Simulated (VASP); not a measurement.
Here is a VASP 6.6.1 calculation.

The input POSCAR:

```
RaS
1.0
    0.0000000000      3.3111703409      3.3111703409
    3.3111703409      0.0000000000      3.3111703409
    3.3111703409      3.3111703409      0.0000000000
Ra S
1 1
Direct
    0.5000000000      0.5000000000      0.5000000000
    0.0000000000      0.0000000000      0.0000000000
```

Contents of INCAR.step1:

```
SYSTEM = RaS
ALGO = Normal ; EDIFF = 1E-4
ENCUT = 520 ; GGA = PE
ISMEAR = 0 ; LASPH = .TRUE.
LCHARG = .FALSE. ; LREAL = .FALSE.
LWAVE = .TRUE. ; NBANDS = 15
NELM = 60 ; PREC = Accurate
SIGMA = 0.05
```

The input INCAR.step2:

```
SYSTEM = RaS
ALGO = Normal ; EDIFF = 1E-6
ENCUT = 520 ; ISIF = 2
ISMEAR = 0 ; ISTART = 1
LASPH = .TRUE. ; LCHARG = .FALSE.
LMIXTAU = .TRUE. ; LREAL = .FALSE.
LWAVE = .FALSE. ; METAGGA = R2SCAN
NBANDS = 15 ; NELM = 60
PREC = Accurate ; SIGMA = 0.05
```

KPOINTS

```
k-points
0
G
  6 6 6
  0 0 0
```

Potentials or basis: VASP PAW PBE potentials, release 64 (Ra_sv, S).

Run with:

```console
$ cat potpaw_PBE.64/Ra_sv/POTCAR potpaw_PBE.64/S/POTCAR > POTCAR
$ cp INCAR.step1 INCAR
$ mpirun -np 1 vasp_std > vasp.out
$ cp INCAR.step2 INCAR
$ mpirun -np 1 vasp_std > vasp.out
```

Predict the band gap on the k mesh.

2.79 eV, direct.

Estimate the pressure.

0.0 GPa.

Caveat: the PAW data sets were made with another functional, which shifts forces and pressure a little; spin-orbit coupling is left out, which moves the levels of the heavy elements. A k mesh can miss the band edges.

Run time: the r2SCAN single point behind this (2 atoms in its input) took 65 s (wall time) on one MPI rank of Intel Xeon Platinum 8559C (Emerald Rapids). The host was shared with other jobs.
